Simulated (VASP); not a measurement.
All values below come from PBE GGA, VASP's PBE PAW potentials (set 64) (plane waves; VASP).

VASP ran on this input.

File POSCAR:
```
Cu30Zn
1.0
  7.2630069020   0.0000000000   0.0000000000
  0.0000000000   7.2630069020   0.0000000000
  0.0000000000   0.0000000000   7.2630069020
Cu Zn
30 1
Cartesian
  3.6019502759   0.0001162081  -0.0002542052
  5.4251538465   1.7941515430  -0.0169881731
  5.4423381208  -0.0152014734   1.7906435106
 -0.0093257009  -0.0201112661   0.0228494197
  1.8429734754   1.7879126200   0.0120202764
  3.6358975702   3.6555294778   0.0100737906
  5.4501458532   5.4594715541  -0.0068490155
  1.8274887447   0.0196101186   1.8136817685
  5.4273182226   3.6327744772   1.8426393771
  3.6405313686   0.0217817577   3.6599235970
  5.4282769395   1.8002452058   3.6540405614
  5.4717750878   0.0155864128   5.4380166317
 -0.0022006911   3.6381781543  -0.0002251532
  1.8144225952   5.4433622048   0.0223555352
 -0.0188692919   1.8270820163   1.8280334702
  1.8414191919   3.6037079236   1.8246343829
  3.6398341199   5.4449455403   1.7887769179
 -0.0278536315  -0.0199442170   3.6492832919
  1.7953862541   1.7939481788   3.6226280566
  5.4463182486   5.4591882968   3.6496827573
  1.8016760181   0.0247160125   5.4184573541
  3.6239644498   1.7976232603   5.4377696895
  5.4438851413   3.6313945059   5.4420839156
 -0.0172496414   5.4301507952   1.7995915351
  0.0138287651   3.6264266092   3.6365657668
  1.8154103642   5.4430353695   3.6456735775
  0.0033918242   1.8038403942   5.4756680595
  1.7991412287   3.6096999043   5.4541913481
  3.6310168295   5.4281316793   5.4236721931
  0.0023895293   5.4345376514   5.4232945167
  3.6580933193   3.6498352804   3.6606789497
```

**INCAR**
```
! general
SYSTEM  = Cu30Zn
PREC    = Normal
ENCUT   = 400   ! plane-wave cut-off (eV)
LREAL   = Auto   ! projection in real space or not
LASPH   = .True.
ISYM    = 0

! electronic loop
EDIFF   = 1E-5   ! SCF stop (eV)
NELM    = 100
NELMIN  = 4
ALGO    = Fast   ! Davidson, then RMM-DIIS
LMAXMIX = 4

! smearing
ISMEAR  = 1
SIGMA   = 0.1   ! width (eV)

! functional
GGA     = PE   ! PBE

! ions
IBRION  = 2   ! conjugate gradients
NSW     = 60
ISIF    = 2
EDIFFG  = -0.03

! output
LWAVE   = .False.
LCHARG  = .False.
```

**KPOINTS**
```
Automatic mesh
0
Monkhorst-Pack
2 2 2
0 0 0
```

POTCAR, in this order: Cu Zn (PBE.64 set). Program: vasp_std.

The resulting files:

OSZICAR:
```
...
RMM:  13    -0.110681755713E+03   -0.75174E-03   -0.10396E-02  1963   0.316E-01    0.113E-01
RMM:  14    -0.110681812946E+03   -0.57233E-04   -0.14712E-03  1704   0.161E-01    0.592E-02
RMM:  15    -0.110681848149E+03   -0.35203E-04   -0.63870E-04  1780   0.957E-02    0.326E-02
RMM:  16    -0.110681849413E+03   -0.12642E-05   -0.16893E-04  1725   0.520E-02    0.123E-02
RMM:  17    -0.110681853463E+03   -0.40503E-05   -0.46958E-05  1215   0.263E-02
   1 F= -.11068185E+03 E0= -.11068080E+03  d E =-.110682E+03
       N       E                     dE             d eps       ncg     rms          rms(c)
DAV:   1    -0.110705566719E+03   -0.23717E-01   -0.22667E+01  1784   0.115E+01    0.348E-01
RMM:   2    -0.110732926608E+03   -0.27360E-01   -0.29574E-01  1643   0.301E+00    0.395E-01
RMM:   3    -0.110747565947E+03   -0.14639E-01   -0.16990E-01  2285   0.141E+00    0.268E-01
RMM:   4    -0.110747436945E+03    0.12900E-03   -0.77194E-03  2295   0.265E-01    0.237E-01
RMM:   5    -0.110747132719E+03    0.30423E-03   -0.37354E-04  1815   0.820E-02    0.210E-01
RMM:   6    -0.110746307001E+03    0.82572E-03   -0.22533E-03  2328   0.161E-01    0.842E-02
RMM:   7    -0.110746315609E+03   -0.86085E-05   -0.55731E-04  1664   0.122E-01    0.782E-02
RMM:   8    -0.110746220584E+03    0.95026E-04   -0.12617E-04  1628   0.669E-02    0.355E-02
RMM:   9    -0.110746205969E+03    0.14615E-04   -0.38770E-05  1149   0.224E-02    0.237E-02
RMM:  10    -0.110746198154E+03    0.78144E-05   -0.38277E-05  1147   0.244E-02
   2 F= -.11074620E+03 E0= -.11074533E+03  d E =-.643447E-01
       N       E                     dE             d eps       ncg     rms          rms(c)
DAV:   1    -0.110675620755E+03    0.70585E-01   -0.51383E+01  1760   0.174E+01    0.546E-01
RMM:   2    -0.110739789247E+03   -0.64168E-01   -0.69440E-01  1642   0.453E+00    0.655E-01
RMM:   3    -0.110774201540E+03   -0.34412E-01   -0.40941E-01  2282   0.222E+00    0.421E-01
RMM:   4    -0.110773929800E+03    0.27174E-03   -0.19834E-02  2296   0.425E-01    0.366E-01
RMM:   5    -0.110773234017E+03    0.69578E-03   -0.89189E-04  1874   0.121E-01    0.330E-01
RMM:   6    -0.110771210692E+03    0.20233E-02   -0.56567E-03  2334   0.255E-01    0.130E-01
RMM:   7    -0.110771251121E+03   -0.40429E-04   -0.13807E-03  1671   0.191E-01    0.124E-01
RMM:   8    -0.110770989108E+03    0.26201E-03   -0.29310E-04  1644   0.100E-01    0.529E-02
RMM:   9    -0.110770952889E+03    0.36219E-04   -0.11027E-04  1635   0.334E-02    0.319E-02
RMM:  10    -0.110770941468E+03    0.11420E-04   -0.11673E-04  1640   0.348E-02    0.806E-03
RMM:  11    -0.110770942786E+03   -0.13178E-05   -0.28293E-05   955   0.226E-02
   3 F= -.11077094E+03 E0= -.11077009E+03  d E =-.890893E-01
       N       E                     dE             d eps       ncg     rms          rms(c)
DAV:   1    -0.110769539012E+03    0.14025E-02   -0.20544E+00  1760   0.344E+00    0.932E-02
RMM:   2    -0.110771790933E+03   -0.22519E-02   -0.24058E-02  1642   0.881E-01    0.696E-02
RMM:   3    -0.110773068324E+03   -0.12774E-02   -0.13473E-02  2276   0.386E-01    0.776E-02
RMM:   4    -0.110773052340E+03    0.15984E-04   -0.64931E-04  2164   0.806E-02    0.660E-02
RMM:   5    -0.110773035541E+03    0.16799E-04   -0.52559E-05  1162   0.273E-02    0.615E-02
RMM:   6    -0.110772967341E+03    0.68199E-04   -0.62362E-05  1633   0.352E-02    0.319E-02
RMM:   7    -0.110772976662E+03   -0.93207E-05   -0.23940E-04  2261   0.502E-02    0.319E-02
RMM:   8    -0.110772960568E+03    0.16094E-04   -0.20616E-05   948   0.216E-02    0.169E-02
RMM:   9    -0.110772955926E+03    0.46420E-05   -0.10252E-05   874   0.115E-02
   4 F= -.11077296E+03 E0= -.11077213E+03  d E =-.911025E-01
       N       E                     dE             d eps       ncg     rms          rms(c)
DAV:   1    -0.110774422257E+03   -0.14617E-02   -0.35245E+00  1768   0.451E+00    0.120E-01
RMM:   2    -0.110778266577E+03   -0.38443E-02   -0.40698E-02  1644   0.114E+00    0.108E-01
RMM:   3    -0.110780378401E+03   -0.21118E-02   -0.22870E-02  2282   0.509E-01    0.992E-02
RMM:   4    -0.110780350563E+03    0.27838E-04   -0.98173E-04  2232   0.933E-02    0.892E-02
RMM:   5    -0.110780311393E+03    0.39170E-04   -0.54247E-05  1129   0.308E-02    0.821E-02
RMM:   6    -0.110780168163E+03    0.14323E-03   -0.31100E-04  2308   0.648E-02    0.386E-02
RMM:   7    -0.110780163222E+03    0.49414E-05   -0.10664E-04  1632   0.518E-02    0.295E-02
RMM:   8    -0.110780152481E+03    0.10741E-04   -0.26706E-05   965   0.299E-02    0.143E-02
RMM:   9    -0.110780150825E+03    0.16553E-05   -0.63219E-06   901   0.116E-02
   5 F= -.11078015E+03 E0= -.11077930E+03  d E =-.719490E-02
       N       E                     dE             d eps       ncg     rms          rms(c)
DAV:   1    -0.110766135569E+03    0.14017E-01   -0.96842E+00  1768   0.749E+00    0.214E-01
RMM:   2    -0.110777059439E+03   -0.10924E-01   -0.11660E-01  1644   0.190E+00    0.227E-01
RMM:   3    -0.110782951889E+03   -0.58925E-02   -0.66897E-02  2294   0.883E-01    0.168E-01
RMM:   4    -0.110782866776E+03    0.85114E-04   -0.27959E-03  2290   0.157E-01    0.153E-01
RMM:   5    -0.110782744891E+03    0.12188E-03   -0.12340E-04  1668   0.480E-02    0.139E-01
RMM:   6    -0.110782334163E+03    0.41073E-03   -0.96240E-04  2332   0.109E-01    0.694E-02
RMM:   7    -0.110782311301E+03    0.22862E-04   -0.32698E-04  1660   0.910E-02    0.472E-02
RMM:   8    -0.110782280692E+03    0.30609E-04   -0.56746E-05  1557   0.434E-02    0.225E-02
RMM:   9    -0.110782277113E+03    0.35788E-05   -0.16235E-05   945   0.157E-02
   6 F= -.11078228E+03 E0= -.11078136E+03  d E =-.932119E-02
       N       E                     dE             d eps       ncg     rms          rms(c)
DAV:   1    -0.110781474835E+03    0.80586E-03   -0.90337E-01  1768   0.228E+00    0.563E-02
RMM:   2    -0.110782436830E+03   -0.96199E-03   -0.10126E-02  1642   0.571E-01    0.401E-02
RMM:   3    -0.110782966675E+03   -0.52984E-03   -0.55299E-03  2215   0.249E-01    0.502E-02
RMM:   4    -0.110782969004E+03   -0.23294E-05   -0.35216E-04  1861   0.585E-02    0.437E-02
RMM:   5    -0.110782965271E+03    0.37334E-05   -0.25463E-05  1004   0.227E-02
   7 F= -.11078297E+03 E0= -.11078208E+03  d E =-.100093E-01
       N       E                     dE             d eps       ncg     rms          rms(c)
DAV:   1    -0.110783042150E+03   -0.73146E-04   -0.10925E+00  1760   0.251E+00    0.691E-02
RMM:   2    -0.110784161643E+03   -0.11195E-02   -0.11633E-02  1641   0.608E-01    0.481E-02
RMM:   3    -0.110784795980E+03   -0.63434E-03   -0.66147E-03  2262   0.273E-01    0.524E-02
RMM:   4    -0.110784788234E+03    0.77464E-05   -0.29308E-04  1919   0.536E-02    0.449E-02
RMM:   5    -0.110784775774E+03    0.12460E-04   -0.20104E-05   969   0.236E-02    0.394E-02
RMM:   6    -0.110784742945E+03    0.32829E-04   -0.73767E-05  1625   0.326E-02    0.214E-02
RMM:   7    -0.110784744053E+03   -0.11079E-05   -0.61491E-05  1475   0.310E-02
   8 F= -.11078474E+03 E0= -.11078383E+03  d E =-.177878E-02
       N       E                     dE             d eps       ncg     rms          rms(c)
DAV:   1    -0.110782958713E+03    0.17842E-02   -0.17994E+00  1752   0.322E+00    0.821E-02
RMM:   2    -0.110784809218E+03   -0.18505E-02   -0.19213E-02  1641   0.780E-01    0.652E-02
RMM:   3    -0.110785845265E+03   -0.10360E-02   -0.10925E-02  2271   0.352E-01    0.669E-02
RMM:   4    -0.110785832961E+03    0.12304E-04   -0.47894E-04  2220   0.666E-02    0.588E-02
RMM:   5    -0.110785814141E+03    0.18820E-04   -0.24561E-05  1028   0.231E-02    0.540E-02
RMM:   6    -0.110785743034E+03    0.71107E-04   -0.13938E-04  1660   0.447E-02    0.256E-02
RMM:   7    -0.110785748865E+03   -0.58312E-05   -0.11036E-04  1623   0.399E-02    0.252E-02
RMM:   8    -0.110785740924E+03    0.79408E-05   -0.65035E-06   941   0.117E-02
   9 F= -.11078574E+03 E0= -.11078484E+03  d E =-.277565E-02
```

**OUTCAR**
```
------------------------ aborting loop because EDIFF is reached ----------------------------------------
  FORCE on cell =-STRESS in cart. coord.  units (eV):
  Direction    XX          YY          ZZ          XY          YZ          ZX
  --------------------------------------------------------------------------------------
  Total        2.4228828      0.8856430      0.9120929     -0.0009762     -0.8914892      0.0004485
  in kB       10.1319634      3.7035645      3.8141721     -0.0040821     -3.7280118      0.0018754
  external PRESSURE =       5.8832333 kB  Pullay stress =       0.0000000 kB
  volume of cell :      383.13
      direct lattice vectors                 reciprocal lattice vectors
     7.263006902  0.000000000  0.000000000     0.137684022  0.000000000  0.000000000
     0.000000000  7.263006902  0.000000000     0.000000000  0.137684022  0.000000000
     0.000000000  0.000000000  7.263006902     0.000000000  0.000000000  0.137684022
 POSITION                                       TOTAL-FORCE (eV/Angst)
 -----------------------------------------------------------------------------------
      3.62665      0.00611      0.01142         0.012088     -0.006072      0.004864
      5.43185      1.81284      0.01699         0.019933     -0.001105     -0.011185
      5.43256      0.01098      1.81643         0.014169     -0.010566      0.009008
      7.26142      7.26297      0.00899        -0.004931      0.010318      0.001765
      1.82480      1.81179      0.01816        -0.013394      0.003616     -0.013380
      3.63003      3.62094      0.01044        -0.002019     -0.001676      0.012055
      5.44374      5.44149      0.00772        -0.022218      0.004712     -0.010987
      1.82310      0.00880      1.81809        -0.006559     -0.001269      0.009472
      5.44062      3.62267      1.81601         0.022018     -0.001497      0.000475
      3.62972      0.01071      3.62385        -0.005191     -0.001819      0.002427
      5.44736      1.81077      3.62946        -0.001704     -0.004818      0.004063
      5.44150      0.00155      5.44889        -0.010243     -0.005933      0.000151
      7.26081      3.61408      0.01288        -0.001421     -0.000724     -0.012244
      1.81740      5.44022      0.00947         0.005282      0.005441     -0.014708
      7.26021      1.80760      1.81410        -0.000911     -0.000486     -0.004271
      1.81788      3.61960      1.81637        -0.018373      0.009163     -0.001141
      3.62998      5.45140      1.81025        -0.001751     -0.001941      0.001917
      7.25864      0.00364      3.61923         0.008751     -0.007217      0.009498
      1.81095      1.81081      3.63049        -0.004052     -0.009012     -0.001339
      5.44538      5.44809      3.62755        -0.004990      0.010004     -0.008261
      1.81557      0.00160      5.44803         0.011489     -0.011326     -0.003144
      3.62819      1.80299      5.45767         0.005756      0.006251     -0.007264
      5.44634      3.62157      5.45361        -0.005119     -0.006879      0.011359
      7.26029      5.44414      1.81104         0.000037      0.007103     -0.000285
      7.26046      3.61958      3.62502         0.003203      0.003875      0.005898
      1.81327      5.44719      3.62481         0.003111      0.009997      0.007471
      7.26043      1.80256      5.45444        -0.000817      0.008202      0.003272
      1.81289      3.61994      5.45622         0.002125      0.001439     -0.003403
      3.62859      5.45170      5.45371         0.000185     -0.000542      0.012415
      7.26225      5.44377      5.45017        -0.002275     -0.001806     -0.002048
      3.62972      3.61264      3.62110        -0.002178     -0.005434     -0.002449
 -----------------------------------------------------------------------------------
    total drift:                                0.036491      0.061370     -0.036211
  FREE ENERGIE OF THE ION-ELECTRON SYSTEM (eV)
  ---------------------------------------------------
  free  energy   TOTEN  =      -110.7857409244 eV

  energy  without entropy=     -110.7830347487  energy(sigma->0) =     -110.78483887

 reached required accuracy - stopping structural energy minimisation
```
(Selected blocks of OUTCAR.)

### CONTCAR
```
Cu30Zn
   1.00000000000000
     7.2630069019999999    0.0000000000000000    0.0000000000000000
     0.0000000000000000    7.2630069019999999    0.0000000000000000
     0.0000000000000000    0.0000000000000000    7.2630069019999999
  Cu              Zn
    30     1
Direct
     0.4993316884514421    0.0008410415313882    0.0015716672395630
     0.7478788276296863    0.2495987648756079    0.0023396530748425
     0.7479771178725202    0.0015120306988407    0.2500932415315247
     0.9997815985140949    0.9999945834066799    0.0012384349913916
     0.2512456079319424    0.2494545987193215    0.0024999575032944
     0.4997965946367813    0.4985454503736630    0.0014373188282879
     0.7495154231346935    0.7492065123752186    0.0010632692595671
     0.2510114466059804    0.0012112578206708    0.2503222721151382
     0.7490857697991510    0.4987837428818763    0.2500361439933869
     0.4997546496335606    0.0014750642074303    0.4989461184638906
     0.7500138410546602    0.2493141616238524    0.4997180134211563
     0.7492075088374804    0.0002130850580770    0.7502256843163659
     0.9996974283028564    0.4976017290738497    0.0017735291259098
     0.2502262764007270    0.7490307581989524    0.0013033827794079
     0.9996146237035717    0.2488780990449785    0.2497724579572033
     0.2502936136293460    0.4983607522597162    0.2500847569873065
     0.4997903721119620    0.7505703788820307    0.2492427834897093
     0.9993981880781049    0.0005012663172511    0.4983102433210925
     0.2493383311056497    0.2493190967931228    0.4998601152017189
     0.7497414360214544    0.7501144075482119    0.4994558116375988
     0.2499755754004168    0.0002206002552856    0.7501070343696267
     0.4995434724744017    0.2482429120370500    0.7514335615237081
     0.7498742135797953    0.4986316926320444    0.7508755864442889
     0.9996261503583387    0.7495716819251931    0.2493518688927669
     0.9996498312165221    0.4983588606867407    0.4991069201945280
     0.2496578179122429    0.7499908012810124    0.4990783376304723
     0.9996452795287540    0.2481838181614375    0.7509887922150217
     0.2496061588586057    0.4984072564880527    0.7512338943917016
     0.4995991829229622    0.7506123856382809    0.7508892284179258
     0.9998961419519247    0.7495206016201564    0.7504011016168264
     0.4997548323403748    0.4974026075840029    0.4985678190647808
```

The cell is a supercell with a defect, built from Cu (fcc): Zn sits on a Cu site, and a neighbouring Cu site is vacant. It is one end point of the hop of Zn into a Cu vacancy. The run is not spin-polarised, so no state with unpaired spins was tried.
